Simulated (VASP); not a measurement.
Method: PBE GGA with D3 dispersion (Becke-Johnson damping), VASP's PBE PAW potentials (set 64) (plane waves; VASP 6.6.1).

VASP ran on this input.

**KPOINTS**
```
Automatic mesh
0
Gamma
17 17 17
0 0 0
```

**INCAR**
```
ISIF  =  2   # forces and stress, cell fixed
LMAXMIX  =  4
ENCUT  =  520   # plane-wave cut-off (eV)
LREAL  =  F   # projection in real space or not
IVDW  =  12   # D3, Becke-Johnson
SYSTEM  =  VN
EDIFF  =  1E-7
PREC  =  Accurate
LCHARG  =  T
NEDOS  =  601   # DOS grid
LORBIT  =  11   # lm-projected
ISMEAR  =  -5
LASPH  =  T   # aspherical one-centre terms
GGA  =  PE   # PBE
ALGO  =  Normal   # blocked Davidson
LWAVE  =  F
NELM  =  100   # most electronic steps
```

File POSCAR:
```
VN
4.0820720
  0.0000000000   0.5000000088   0.5000000088
  0.5000000088   0.0000000000   0.5000000088
  0.5000000088   0.5000000088   0.0000000000
V N
1 1
direct
  0.0000000000   0.0000000000   0.0000000000
  0.5000000000   0.5000000000   0.5000000000
```

POTCAR, in this order: V_sv N (PBE.64 set). Program: vasp_std.

What VASP printed:

**OSZICAR**
```
       N       E                     dE             d eps       ncg     rms          rms(c)
DAV:   1     0.147968915797E+03    0.14797E+03   -0.10039E+04  4290   0.158E+03
DAV:   2    -0.168739856300E+02   -0.16484E+03   -0.16013E+03  4565   0.427E+02
DAV:   3    -0.244976120958E+02   -0.76236E+01   -0.75411E+01  4639   0.936E+01
DAV:   4    -0.246113812713E+02   -0.11377E+00   -0.11370E+00  4885   0.109E+01
DAV:   5    -0.246129984099E+02   -0.16171E-02   -0.16147E-02  4817   0.110E+00    0.316E+01
DAV:   6    -0.203613611781E+02    0.42516E+01   -0.32064E+01  5435   0.736E+01    0.962E+00
DAV:   7    -0.194275864110E+02    0.93377E+00   -0.78999E+00  4976   0.363E+01    0.103E+01
DAV:   8    -0.193172642355E+02    0.11032E+00   -0.83423E-01  4595   0.140E+01    0.146E+00
DAV:   9    -0.192881743665E+02    0.29090E-01   -0.77821E-02  4942   0.426E+00    0.316E-01
DAV:  10    -0.192876875361E+02    0.48683E-03   -0.57168E-03  4518   0.943E-01    0.303E-01
DAV:  11    -0.192874993806E+02    0.18816E-03   -0.11485E-03  4370   0.457E-01    0.101E-01
DAV:  12    -0.192875114087E+02   -0.12028E-04   -0.32785E-04  4355   0.235E-01    0.915E-02
DAV:  13    -0.192874908594E+02    0.20549E-04   -0.84959E-05  4335   0.123E-01    0.408E-03
DAV:  14    -0.192874912218E+02   -0.36242E-06   -0.81510E-07  4826   0.112E-02    0.153E-03
DAV:  15    -0.192874913767E+02   -0.15492E-06   -0.36952E-07  4274   0.765E-03    0.303E-03
DAV:  16    -0.192874912670E+02    0.10967E-06   -0.11484E-07  2145   0.387E-03    0.143E-04
DAV:  17    -0.192874912716E+02   -0.45256E-08   -0.54049E-09  2145   0.938E-04
   1 F= -.20233581E+02 E0= -.20233581E+02  d E =0.000000E+00
```

**OUTCAR**
```
------------------------ aborting loop because EDIFF is reached ----------------------------------------
 Edisp (eV)   -0.94609
  FORCE on cell =-STRESS in cart. coord.  units (eV):
  Direction    XX          YY          ZZ          XY          YZ          ZX
  --------------------------------------------------------------------------------------
  Total      -0.00651    -0.00651    -0.00651     0.00000     0.00000    -0.00000
  in kB      -0.61312    -0.61312    -0.61312     0.00000     0.00000    -0.00000
  external pressure =       -0.61 kB  Pullay stress =        0.00 kB
  volume of cell :       17.01
      direct lattice vectors                 reciprocal lattice vectors
     0.000000000  2.041036036  2.041036036    -0.244973627  0.244973627  0.244973627
     2.041036036  0.000000000  2.041036036     0.244973627 -0.244973627  0.244973627
     2.041036036  2.041036036  0.000000000     0.244973627  0.244973627 -0.244973627
  FREE ENERGIE OF THE ION-ELECTRON SYSTEM (eV)
  ---------------------------------------------------
  free  energy   TOTEN  =       -20.2335807187 eV

  energy  without entropy=      -20.2335807187  energy(sigma->0) =      -20.23358072

 total charge

# of ion       s       p       d       tot
------------------------------------------
    1        2.247   6.296   3.189  11.731
    2        1.248   2.533   0.000   3.782
--------------------------------------------------
tot          3.495   8.829   3.189  15.513
```
(Selected blocks of OUTCAR.)

### OUTCAR
```
 val. band max:       12.3987479082   @ k =  -0.1176   0.1765   0.0588

 cond. band min:      12.3470627687   @ k =   0.0588   0.0000   0.0000


 Fermi energy:        12.3857214008

 k-point     1 :       0.0000    0.0000    0.0000
  band No.  band energies     occupation
      1     -53.0328      2.00000
      2     -26.6499      2.00000
      3     -26.6499      2.00000
      4     -26.6499      2.00000
      5      -5.7880      2.00000
      6      10.1168      2.00000
      7      10.1168      2.00000
      8      10.1168      2.00000
      9      10.8028      2.00000
     10      10.8028      2.00000
     11      10.8028      2.00000
     12      11.9152      2.00000
     13      11.9152      2.67962

 k-point     2 :       0.0588    0.0000    0.0000
  band No.  band energies     occupation
      1     -53.0299      2.00000
      2     -26.6691      2.00000
      3     -26.6516      2.00000
      4     -26.6516      2.00000
      5      -5.7139      2.00000
      6       9.5540      2.00000
      7       9.6667      2.00000
      8       9.6667      2.00000
      9      10.9332      2.00000
     10      10.9332      2.00000
     11      11.1661      2.00000
     12      12.3471      1.34262
     13      12.3471      0.38781

 k-point     3 :       0.1176    0.0000    0.0000
  band No.  band energies     occupation
      1     -53.0219      2.00000
      2     -26.7240      2.00000
      3     -26.6567      2.00000
      4     -26.6567      2.00000
      5      -5.4969      2.00000
      6       8.5950      2.00000
      7       8.9157      2.00000
      8       8.9157      2.00000
      9      11.1427      2.00000
     10      11.1427      2.00000
     11      11.5932      2.00000
     12      13.2151     -0.04067
     13      13.2151     -0.00019

 k-point     4 :       0.1765    0.0000    0.0000
  band No.  band energies     occupation
      1     -53.0097      2.00000
      2     -26.8062      2.00000
      3     -26.6642      2.00000
...
```

For a metal the tetrahedron method with Blöchl corrections gives inexact stress and forces.

The compound is VN in the rock salt structure, which distorts at low temperature. It was relaxed first. The run is not spin-polarised, so no magnetic state was tried. VASP warned that the highest band is occupied, so more bands are needed.
